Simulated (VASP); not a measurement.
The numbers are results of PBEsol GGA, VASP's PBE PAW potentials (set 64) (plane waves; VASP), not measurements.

VASP input:

### POSCAR
```
KLaS2
7.2340930
  0.2933295937   0.1693538687   1.0000000128
 -0.2933295937   0.1693538687   1.0000000128
  0.0000000000  -0.3387078728   1.0000000126
K La S
1 1 2
direct
  0.5000000000   0.5000000000   0.5000000000
  0.0000000000   0.0000000000   0.0000000000
  0.7364254876   0.7364254876   0.7364254876
  0.2635745124   0.2635745124   0.2635745124
```

**INCAR**
```
SYSTEM=KLaS2
PREC=Accurate; ENCUT=400; LREAL=F
LASPH=T; ICHARG=11
EDIFF=1E-7; NELM=100; ALGO=Normal
LMAXMIX=6
ISMEAR=0; SIGMA=0.05
GGA=PS
LWAVE=F; LCHARG=F; LORBIT=11
```

File KPOINTS:
```
k-points along high-symmetry lines
12
Line-mode
Reciprocal
  0.000000   0.000000   0.000000 ! GAMMA
  0.500000   0.500000   0.500000 ! T

  0.500000   0.500000   0.500000 ! T
  0.814142   0.185858   0.500000 ! H_2

  0.500000  -0.185858   0.185858 ! H_0
  0.500000   0.000000   0.000000 ! L

  0.500000   0.000000   0.000000 ! L
  0.000000   0.000000   0.000000 ! GAMMA

  0.000000   0.000000   0.000000 ! GAMMA
  0.342929  -0.342929   0.000000 ! S_0

  0.657071   0.000000   0.342929 ! S_2
  0.500000   0.000000   0.500000 ! F

  0.500000   0.000000   0.500000 ! F
  0.000000   0.000000   0.000000 ! GAMMA
```

POTCAR, in this order: K_sv La S (PBE.64 set). Program: vasp_std. Read from the step before: CHGCAR.

Output of the run:

### OUTCAR
```
 ion  position               nearest neighbor table
   1  0.500  0.500  0.500-   4 3.23   4 3.23   3 3.23   3 3.23   4 3.23   3 3.23
   2  0.000  0.000  0.000-   3 2.88   3 2.88   4 2.88   4 2.88   3 2.88   4 2.88
   3  0.736  0.736  0.736-   2 2.88   2 2.88   2 2.88   1 3.23   1 3.23   1 3.23
   4  0.264  0.264  0.264-   2 2.88   2 2.88   2 2.88   1 3.23   1 3.23   1 3.23
  LATTYP: Found a trigonal (rhomboedric) cell.
 ALAT       =     7.6377874863
 COS(alpha) =     0.8456257746
 Subroutine PRICEL returns:
 Original cell was already a primitive cell.
 Subroutine GETGRP returns: Found 12 space group operations
The static configuration has the point symmetry D_3d.
The dynamic configuration has the point symmetry D_3d.
 Subroutine INISYM returns: Found 12 space group operations
   k-points           NKPTS =     84   k-points in BZ     NKDIM =     84   number of bands    NBANDS=     20
   number of dos      NEDOS =    301   number of ions     NIONS =      4
   total plane-waves  NPLWV = 125000
   dimension x,y,z NGX =    50 NGY =   50 NGZ =   50
   dimension x,y,z NGXF=   100 NGYF=  100 NGZF=  100
   ions per type =               1   1   2
   PREC   = accura    normal or accurate (medium, high low for compatibility)
   ISTART =      0    job   : 0-new  1-cont  2-samecut
   ICHARG =     11    charge: 1-file 2-atom 10-const
   ISPIN  =      1    spin polarized calculation?
   LNONCOLLINEAR =      F non collinear calculations
   LSORBIT =      F    spin-orbit coupling
   INIWAV =      1    electr: 0-lowe 1-rand  2-diag
   ENCUT  =  400.0 eV  29.40 Ry    5.42 a.u.  12.46 12.46 12.46*2*pi/ulx,y,z
   NELM   =    100;   NELMIN=  2; NELMDL= -5     # of ELM steps
   EDIFF  = 0.1E-06   stopping-criterion for ELM
   LREAL  =      F    real-space projection
   NLSPLINE    = F    spline interpolate recip. space projectors
   LMAXMIX     =    6 max onsite mixed and CHGCAR
   VOSKOWN=      0    Vosko Wilk Nusair interpolation
   EDIFFG = 0.1E-05   stopping-criterion for IOM
   NSW    =      0    number of steps for IOM
   NBLOCK =      1;   KBLOCK =      1    inner block; outer block
   IBRION =     -1    ionic relax: 0-MD 1-quasi-New 2-CG
   NFREE  =      0    steps in history (QN), initial steepest desc. (CG)
   ISIF   =      2    stress and relaxation
...
```

File OSZICAR:
```
       N       E                     dE             d eps       ncg     rms          rms(c)
DAV:   1     0.310034394053E+03    0.31003E+03   -0.10818E+04  3360   0.153E+03
DAV:   2     0.287753794370E+02   -0.28126E+03   -0.27051E+03  4736   0.317E+02
DAV:   3    -0.191504208667E+02   -0.47926E+02   -0.46780E+02  5264   0.169E+02
DAV:   4    -0.223191581817E+02   -0.31687E+01   -0.31535E+01  5872   0.354E+01
DAV:   5    -0.225499250925E+02   -0.23077E+00   -0.23048E+00  5064   0.905E+00
DAV:   6    -0.225841909556E+02   -0.34266E-01   -0.34261E-01  5912   0.314E+00
DAV:   7    -0.225857921076E+02   -0.16012E-02   -0.16010E-02  4952   0.726E-01
DAV:   8    -0.225859749085E+02   -0.18280E-03   -0.18280E-03  5928   0.288E-01
DAV:   9    -0.225859864090E+02   -0.11500E-04   -0.11500E-04  4924   0.582E-02
DAV:  10    -0.225859883386E+02   -0.19297E-05   -0.19296E-05  5888   0.292E-02
DAV:  11    -0.225859884286E+02   -0.89907E-07   -0.89906E-07  3704   0.500E-03
   1 F= -.22585988E+02 E0= -.22585988E+02  d E =-.153951E-15
```

OUTCAR:
```
 val. band max:        2.5707423040   @ k =   0.0000   0.0000   0.0000

 cond. band min:       5.1072135730   @ k =   0.5000   0.0000   0.5000



 k-point     1 :       0.0000    0.0000    0.0000
  band No.  band energies     occupation
      1     -28.1935      2.00000
      2     -25.8039      2.00000
      3     -12.3207      2.00000
      4     -11.7835      2.00000
      5     -11.7835      2.00000
      6      -9.4611      2.00000
      7      -9.3375      2.00000
      8      -9.3375      2.00000
      9      -8.0699      2.00000
     10      -6.9766      2.00000
     11       0.2781      2.00000
     12       1.1005      2.00000
     13       1.1005      2.00000
     14       2.3734      2.00000
     15       2.5707      2.00000
     16       2.5707      2.00000
     17       6.3147      0.00000
     18       6.3366      0.00000
     19       6.4300      0.00000
     20       6.6842      0.00000

 k-point     2 :       0.0455    0.0455    0.0455
  band No.  band energies     occupation
      1     -28.1935      2.00000
      2     -25.8039      2.00000
      3     -12.3205      2.00000
      4     -11.7835      2.00000
      5     -11.7835      2.00000
      6      -9.4634      2.00000
      7      -9.3375      2.00000
      8      -9.3375      2.00000
      9      -8.0650      2.00000
     10      -6.9797      2.00000
     11       0.2848      2.00000
     12       1.1016      2.00000
     13       1.1016      2.00000
     14       2.3600      2.00000
     15       2.5684      2.00000
     16       2.5684      2.00000
     17       6.3178      0.00000
     18       6.3272      0.00000
     19       6.4230      0.00000
     20       6.6842      0.00000

 k-point     3 :       0.0909    0.0909    0.0909
  band No.  band energies     occupation
      1     -28.1935      2.00000
      2     -25.8040      2.00000
      3     -12.3198      2.00000
      4     -11.7835      2.00000
      5     -11.7835      2.00000
      6      -9.4700      2.00000
...
```

The density is held fixed in this step, so its total energy and stress have no physical meaning.

The structure comes from a computed database's KLaS2 entry (R-3m); how it stands against other phases isn't given here. It was relaxed first.
